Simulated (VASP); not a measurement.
# Zn₆F₁₁: nudged elastic band

Zn₆F₁₁, defect, 17 atoms in the cell. PBE, nudged elastic band; PAW potentials Zn, F (PBE set).

Path: a F atom hops into a neighbouring F vacancy; Moving images: 3; Charge of the cell: 1.

## Input

INCAR.step1:
```
SYSTEM = Zn6F11
ALGO = Normal ; EDIFF = 1E-6
EDIFFG = -0.02 ; ENCUT = 400
IBRION = 2 ; ISIF = 2
ISMEAR = 0 ; ISYM = 0
KPAR = 6 ; LASPH = .TRUE.
LCHARG = .FALSE. ; LREAL = .FALSE.
LWAVE = .FALSE. ; NELECT = 148.0
NELM = 100 ; NSW = 100
POTIM = 0.5 ; PREC = Normal
SIGMA = 0.05
```

INCAR.step3, as INCAR.step1 but for:
```
- EDIFFG = -0.02
- IBRION = 2
- ISIF = 2
- KPAR = 6
- NSW = 100
- POTIM = 0.5
+ EDIFFG = -0.05
+ IBRION = 1
+ IMAGES = 3
+ KPAR = 2
+ NSW = 200
+ POTIM = 0.3
+ SPRING = -5
```

KPOINTS:
```
k-points
0
Gamma
  3 3 2
```

00/POSCAR:
```
Zn6F11
1.0
    4.7048000000      0.0000000000      0.0000000000
    0.0000000000      4.7048000000      0.0000000000
    0.0000000000      0.0000000000      9.4014000000
Zn F
6 11
Direct
    0.4635280211      0.5364719735      0.1666666636
    0.5062112825      0.4937883192      0.5016949788
    0.5062116700      0.4937887272      0.8316383533
    0.0142440442      0.9857570631      0.9858603255
    0.0142429480      0.9857559407      0.3474730131
    0.0003953766      0.9996046226      0.6666666675
    0.8053218313      0.1946796884      0.4942331527
    0.8053202969      0.1946781652      0.8391001835
    0.6936711253      0.7011734459      0.0091606682
    0.6936696500      0.7011727529      0.3241741548
    0.7096857370      0.6899014243      0.6666676274
    0.1612461290      0.8387538817      0.1666666654
    0.2080499531      0.7919504216      0.5039605998
    0.2080495886      0.7919500611      0.8293727357
    0.2988272323      0.3063303663      0.0091591732
    0.2988265445      0.3063288767      0.3241726634
    0.3100985696      0.2903142695      0.6666657075
```

01/POSCAR:
```
Zn6F11
1.0
    4.7048000000      0.0000000000      0.0000000000
    0.0000000000      4.7048000000      0.0000000000
    0.0000000000      0.0000000000      9.4014000000
Zn F
6 11
Direct
    0.4865348744      0.5134651164      0.1666647702
    0.5090974960      0.4909416754      0.5017330567
    0.5090583001      0.4909025324      0.8316012436
    0.0105009481      0.9895003722      0.9792043332
    0.0105028097      0.9894958673      0.3541221461
    0.0068341780      0.9931658233      0.6666545527
    0.8069747369      0.1930263960      0.4977267424
    0.8069732175      0.1930256412      0.8356071062
    0.7005118442      0.6911527450      0.0079194301
    0.7005144915      0.6911551290      0.3254130585
    0.7104472552      0.6887902684      0.6666599063
    0.0872916552      0.9127083548      0.1667049358
    0.2117282607      0.7882724334      0.5019600541
    0.2117280834      0.7882712296      0.8313734234
    0.3088459534      0.2994872869      0.0079200912
    0.3088461654      0.2994863834      0.3254137239
    0.3112097302      0.2895527453      0.6666547589
```

02/POSCAR:
```
Zn6F11
1.0
    4.7048000000      0.0000000000      0.0000000000
    0.0000000000      4.7048000000      0.0000000000
    0.0000000000      0.0000000000      9.4014000000
Zn F
6 11
Direct
    0.5143426535      0.4856573386      0.1666587811
    0.5115477857      0.4887314442      0.5018389004
    0.5112685145      0.4884522730      0.8314957632
    0.0108240632      0.9891772783      0.9756327175
    0.0108228867      0.9891757712      0.3576856280
    0.0112832658      0.9887167380      0.6666517559
    0.8085746951      0.1914269650      0.5002589327
    0.8085725618      0.1914257765      0.8330748694
    0.7064603054      0.6835337005      0.0073649700
    0.7064816826      0.6835550904      0.3259507287
    0.7111860850      0.6879735404      0.6666704184
    0.0123925090      0.9876075251      0.1667260930
    0.2144532684      0.7855484091      0.5002616958
    0.2144520681      0.7855462499      0.8330720753
    0.3164481278      0.2935215247      0.0073823775
    0.3164630878      0.2935364850      0.3259681409
    0.3120264398      0.2888138900      0.6666394856
```

03/POSCAR:
```
Zn6F11
1.0
    4.7048000000      0.0000000000      0.0000000000
    0.0000000000      4.7048000000      0.0000000000
    0.0000000000      0.0000000000      9.4014000000
Zn F
6 11
Direct
    0.5370798627      0.4629201308      0.1666538292
    0.5141808117      0.4858580359      0.5017316773
    0.5141420833      0.4858190768      0.8315996827
    0.0126350733      0.9873662127      0.9792053391
    0.0126370625      0.9873616523      0.3541363948
    0.0163643948      0.9836356097      0.6667005909
    0.8115060935      0.1884945424      0.5019602822
    0.8115039255      0.1884954443      0.8313745166
    0.7143713905      0.6772950706      0.0079188278
    0.7143699977      0.6772920936      0.3254125573
    0.7120359903      0.6872010816      0.6666737688
   -0.0639556177      1.0639556155      0.1666252408
    0.2162582894      0.7837428227      0.4977279536
    0.2162588625      0.7837400087      0.8356065677
    0.3227041032      0.2856272825      0.0079195106
    0.3227087488      0.2856313152      0.3254132451
    0.3127989281      0.2879640049      0.6666733490
```

04/POSCAR:
```
Zn6F11
1.0
    4.7048000000      0.0000000000      0.0000000000
    0.0000000000      4.7048000000      0.0000000000
    0.0000000000      0.0000000000      9.4014000000
Zn F
6 11
Direct
    0.5597224228      0.4402775719      0.1666666676
    0.5170358002      0.4829638119      0.5016949326
    0.5170362006      0.4829641998      0.8316384138
    0.0090039409      0.9909971595      0.9858591219
    0.0090028516      0.9909960515      0.3474741832
    0.0228528779      0.9771471281      0.6666666688
    0.8151988985      0.1848014612      0.5039617695
    0.8151985421      0.1848011132      0.8293715552
    0.7244180835      0.6704266570      0.0091595988
    0.7244174223      0.6704251562      0.3241752417
    0.7131500514      0.6864363797      0.6666676236
   -0.1380009265      1.1380009266      0.1666666709
    0.2179267796      0.7820747630      0.4942328452
    0.2179252048      0.7820732190      0.8391004836
    0.3295748603      0.2755825484      0.0091581028
    0.3295733579      0.2755819179      0.3241737512
    0.3135636321      0.2868499350      0.6666657028
```

POSCAR.step1:
```
Zn6F11
1.0
    4.7048000000      0.0000000000      0.0000000000
    0.0000000000      4.7048000000      0.0000000000
    0.0000000000      0.0000000000      9.4014000000
Zn F
6 11
Direct
    0.5000000000      0.5000000000      0.1666666667
    0.5000000000      0.5000000000      0.5000000000
    0.5000000000      0.5000000000      0.8333333333
    0.0000000000      0.0000000000      0.0000000000
    0.0000000000      0.0000000000      0.3333333333
    0.0000000000      0.0000000000      0.6666666667
    0.8024000000      0.1976000000      0.5000000000
    0.8024000000      0.1976000000      0.8333333333
    0.6976000000      0.6976000000      0.0000000000
    0.6976000000      0.6976000000      0.3333333333
    0.6976000000      0.6976000000      0.6666666667
    0.1976000000      0.8024000000      0.1666666667
    0.1976000000      0.8024000000      0.5000000000
    0.1976000000      0.8024000000      0.8333333333
    0.3024000000      0.3024000000      0.0000000000
    0.3024000000      0.3024000000      0.3333333333
    0.3024000000      0.3024000000      0.6666666667
```

POSCAR.step2:
```
Zn6F11
1.0
    4.7048000000      0.0000000000      0.0000000000
    0.0000000000      4.7048000000      0.0000000000
    0.0000000000      0.0000000000      9.4014000000
Zn F
6 11
Direct
    0.5000000000      0.5000000000      0.1666666667
    0.5000000000      0.5000000000      0.5000000000
    0.5000000000      0.5000000000      0.8333333333
    0.0000000000      0.0000000000      0.0000000000
    0.0000000000      0.0000000000      0.3333333333
    0.0000000000      0.0000000000      0.6666666667
    0.8024000000      0.1976000000      0.5000000000
    0.8024000000      0.1976000000      0.8333333333
    0.6976000000      0.6976000000      0.0000000000
    0.6976000000      0.6976000000      0.3333333333
    0.6976000000      0.6976000000      0.6666666667
   -0.1976000000      1.1976000000      0.1666666667
    0.1976000000      0.8024000000      0.5000000000
    0.1976000000      0.8024000000      0.8333333333
    0.3024000000      0.3024000000      0.0000000000
    0.3024000000      0.3024000000      0.3333333333
    0.3024000000      0.3024000000      0.6666666667
```

Commands (each step's output is kept before the next begins):
```
cat potpaw_PBE.64/Zn/POTCAR potpaw_PBE.64/F/POTCAR > POTCAR
cp INCAR.step1 INCAR
cp POSCAR.step1 POSCAR
mpirun -np 6 vasp_std > vasp.out
cp POSCAR.step2 POSCAR
mpirun -np 6 vasp_std > vasp.out
# 00 and 04 hold the relaxed ends, the second shifted as a whole so that the mean position stays; the images between are interpolated (pair-distance (IDPP))
cp INCAR.step3 INCAR
mpirun -np 6 vasp_std > vasp.out
```

## Result

- Barrier (eV): 0.910
- Barrier of the reverse step (eV): 0.910
- Energy of the second end over the first (eV): 0.000
- Top of the path (share of its length): 0.50
- Length of the path (Å): 2.34
- Steps of the band: 12
- Ionic steps, all stages: 54
- Electronic steps, all stages: 667

Energy along the relaxed band:

| Image | Distance along the path (Å) | Energy above the first end (eV) | Slope along the path (eV/Å) | Largest force across the path (eV/Å) |
|---|---|---|---|---|
| 0 | 0.000 | 0.000 | relaxed end |  |
| 1 | 0.585 | 0.513 | 1.173 | 0.047 |
| 2 | 1.170 | 0.910 | -0.004 | 0.012 |
| 3 | 1.757 | 0.512 | -1.190 | 0.047 |
| 4 | 2.344 | 0.000 | relaxed end |  |

The cell is ZnF2 (18 atoms) with one F atom missing.

The two ends have the same energy within 0.01 eV.

Limits: the cell holds 17 atoms, so the vacancy or interstitial meets its own images and the barrier isn't that of a lone defect; the cell is charged against a uniform background; the barrier compares two equally charged cells; the middle image stays on the straight, symmetric line between the sites; a way around it wasn't tried.

VASP 6.6.1 took 908 s on 6 cores (Intel Xeon Platinum 8259CL @ 2.50GHz (Skylake/Cascade Lake)), a shared host.
